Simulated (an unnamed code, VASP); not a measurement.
# C ((8,8) graphene nanotube bundle): VASP beside the unnamed code, part 2 of 2

Aim: how closely do two programs agree when they are given the same cell, functional and k mesh? Of the first pair: The structure shown is the start of the unnamed-code relaxation below; VASP solves that cell, so the two are compared at the walk's first step.

VASP 6.6.1 and the unnamed code.

So far. Step 3 (VASP: single point, PBEsol, start cell, pair 1): The run ends at a pressure of 0.66 GPa, with forces up to 2.1 eV/Å.

## (4) Differences

Known differences besides the potentials themselves: the cutoff is 420 eV in the unnamed code and 520 eV in VASP (PREC = Accurate, projectors in real space); the unnamed code makes its cores anew for this functional, VASP keeps those of its PBE data sets. Total energies have different zeros and are not compared.

Forces on 9 of the 191 atoms, those with the largest forces and the largest differences (eV/Å; atoms numbered as in POSCAR):

```csv
atom,"unnamed code x, y, z","VASP x, y, z"
C28,"0.924, 1.343, -1.280","0.924, 1.329, -1.290"
C29,"-0.495, -0.683, 0.979","-0.469, -0.665, 0.924"
C31,"-0.591, -1.851, -0.784","-0.582, -1.848, -0.775"
C61,"0.345, 0.344, -1.843","0.364, 0.343, -1.851"
C187,"0.924, 1.319, 1.277","0.922, 1.304, 1.279"
C188,"-0.499, -0.673, -0.976","-0.475, -0.656, -0.919"
C189,"0.357, 0.363, 1.832","0.380, 0.364, 1.833"
C190,"0.102, 1.447, -0.010","0.091, 1.396, -0.004"
C191,"-0.580, -1.865, 0.788","-0.568, -1.867, 0.772"
```

The forces differ by 8.8 meV/Å r.m.s., which is 3.4 % of the r.m.s. force of 0.260 eV/Å (both taken over all components). Where the cell holds vacuum, a pressure given here is an average over it and none of the material.

## (5) the unnamed code: relaxation, PBEsol

This run makes the geometry at which the two programs are then compared.

The structure compared here is the end of the unnamed-code relaxation.

This is the run of step 2 again, met here at its other cell.

## (6) VASP: single point, PBEsol, relaxed atoms in a fixed cell, pair 2

The same cell, functional, mesh and smearing now go to VASP, with its own data sets.

INCAR reads:

```
SYSTEM = C
PREC = Accurate
ENCUT = 520
EDIFF = 1E-06
NELM = 120
ISMEAR = 0
SIGMA = 0.05
LREAL = Auto
ALGO = Normal
GGA = PS
NBANDS = 515
LORBIT = 11
LWAVE = .FALSE.
LCHARG = .FALSE.
ISIF = 2
LASPH = .TRUE.
GGA_COMPAT = .FALSE.
EFERMI = MIDGAP
```

POSCAR reads:

```
C
1.0
   14.1501500000      0.0000000000      0.0000000000
   -7.0750800000     12.2543900000      0.0000000000
    0.0000000000      0.0000000000     14.7600000000
C
191
Direct
    0.3776200000      0.0434600000      0.0766400000
    0.4080500000      0.1084700000      0.9970500000
[... 6 atom lines left out ...]
    0.1649600000      0.4422200000      0.0820100000
    0.1093900000      0.4294400000      0.1656400000
    0.9947000000      0.3840800000      0.9994700000
[... 5 atom lines left out ...]
    0.5881100000      0.9394600000      0.0850500000
    0.5703500000      0.8824300000      0.0019000000
    0.5575100000      0.7766300000      0.0024800000
[... 5 atom lines left out ...]
    0.8431300000      0.5707700000      0.0869600000
    0.9017100000      0.5915200000      0.0040100000
    0.0086100000      0.6134900000      0.1710700000
    0.0690800000      0.6458200000      0.0878700000
    0.1814100000      0.7020300000      0.0905900000
    0.3031500000      0.8746400000      0.1610300000
    0.3170700000      0.9254500000      0.0730300000
    0.3906600000      0.0492300000      0.2447400000
    0.4018300000      0.1023000000      0.1608800000
[... 15 atom lines left out ...]
    0.5706800000      0.8825400000      0.1686200000
[... 7 atom lines left out ...]
    0.8957000000      0.5766100000      0.1705500000
[... 1 atom line left out ...]
    0.0664300000      0.6388000000      0.2542100000
    0.1792300000      0.7163000000      0.2532500000
    0.2308500000      0.7609200000      0.1677200000
[... 1 atom line left out ...]
    0.3422700000      0.9344700000      0.2440800000
[... 29 atom lines left out ...]
    0.2307300000      0.7708000000      0.3345800000
[... 43 atom lines left out ...]
    0.1093700000      0.4293400000      0.8322000000
[... 16 atom lines left out ...]
    0.0213600000      0.6437200000      0.8407600000
    0.0740300000      0.6620900000      0.7553000000
    0.1870400000      0.7355000000      0.7535000000
    0.2387400000      0.7801800000      0.6682200000
    0.3302900000      0.8918500000      0.8280000000
    0.3676600000      0.9476300000      0.7459800000
    0.4039500000      0.0580900000      0.9141600000
    0.4292000000      0.1172200000      0.8306500000
[... 6 atom lines left out ...]
    0.1648600000      0.4416300000      0.9153400000
    0.1096400000      0.4301200000      0.9988500000
[... 6 atom lines left out ...]
    0.5888800000      0.9395100000      0.9183700000
    0.5712700000      0.8825800000      0.8351700000
[... 6 atom lines left out ...]
    0.8477500000      0.5819400000      0.9209400000
    0.9056900000      0.5958700000      0.8392500000
    0.0156600000      0.6367300000      0.0045500000
    0.0809800000      0.6849000000      0.9258200000
    0.1951700000      0.7686500000      0.9263400000
    0.2398600000      0.7873400000      0.8353800000
    0.2808400000      0.8726100000      0.9826700000
    0.3497800000      0.9438000000      0.9126800000
```

KPOINTS reads:

```
Automatic mesh
0
Gamma
1 1 1
0 0 0
```

PAW data sets: C (PBE family, release 64).

On the command line:

```console
export OMP_NUM_THREADS=3
mpirun -np 1 vasp_gam
```

Numbers of over 12 decimals in the logs are rounded to 6 here.

The log of the run:

```text
[banner, memory and clock lines left out]
running    1 mpi-ranks, on    1 nodes
[...]
Offloading initialized ...    1 GPUs detected
[...]
[... a notice as in an earlier step ...]

 LDA part: xc-table for (Slater+PW92), standard interpolation
 POSCAR, INCAR and KPOINTS ok, starting setup
[...]
entering main loop
       N       E                     dE             d eps       ncg     rms          rms(c)
DAV:   1     0.719437831020E+04    0.71944E+04   -0.40510E+05  1046   0.140E+03
DAV:   2    -0.987401658102E+03   -0.81818E+04   -0.77473E+04  1548   0.339E+02
DAV:   3    -0.190812824656E+04   -0.92073E+03   -0.90841E+03  1244   0.119E+02
DAV:   4    -0.193988629352E+04   -0.31758E+02   -0.31648E+02  1316   0.245E+01
[...]
DAV:  22    -0.182166449454E+04   -0.51256E-05   -0.11015E-06   788   0.126E-03    0.131E-03
DAV:  23    -0.182166449681E+04   -0.22696E-05   -0.38771E-07   780   0.919E-04    0.372E-04
DAV:  24    -0.182166449729E+04   -0.47548E-06   -0.90821E-08   756   0.424E-04
   1 F= -.18216645E+04 E0= -.18216611E+04  d E =-.681558E-02
```

Hardware: 1 × NVIDIA H100 80GB HBM3 (shared with other runs) with 1 MPI rank × 3 threads of AMD EPYC 7R13 (Zen 3), shared host.

Parts of OUTCAR (step 6):

```text
  FREE ENERGIE OF THE ION-ELECTRON SYSTEM (eV)
  ---------------------------------------------------
  free  energy   TOTEN  =     -1821.6644972875 eV

  energy  without entropy=    -1821.6576817039  energy(sigma->0) =    -1821.66108950
```

The run ends at a pressure of 0.68 GPa, with forces up to 0.088 eV/Å.

## (7) Side by side

The two programs side by side:

```csv
quantity,unnamed code,VASP,difference
gap on the k mesh (eV),0.145,0.146,0.000
```

The largest component of a force difference here is 46 meV/Å. A gap on the mesh is an upper bound, since the band edges may lie between its points. Where the cell holds vacuum, a pressure given here is an average over it and none of the material.

## (8) Outcome

```yaml
r_m_s_force_difference_single_point_pbesol_start_cell_pair_1: 3.4 % of the r.m.s. force
difference_in_gap_on_the_k_mesh_single_point_pbesol_relaxed_atoms_in_a_fixed_cell_pair_2: -1.5e-4 eV
r_m_s_force_difference_single_point_pbesol_relaxed_atoms_in_a_fixed_cell_pair_2: 9.5 meV/Å
```

In words: The r.m.s. force difference is 3.4 % of the r.m.s. force (single point, PBEsol, start cell, pair 1), beyond the 3 % picked in this series as the mark of a large difference. Such differences can come from data sets, numerical settings and the points named under the comparisons, not from the functional's error against experiment.

[Lines on the potential files, build, host, timing and source positions are cut from VASP's logs without a mark.]

[Logs are printed without paths, hosts, clocks, repeated set-up lines and the standing remarks that a program may print on its own settings, such as how far it seeks lower states.]

[Hosts, paths, dates, database ids (printed as entryN), source tags and the programs' standing remarks are cut or masked in the printed files.]

[VASP runs that did not converge can be left out without a line of their own.]
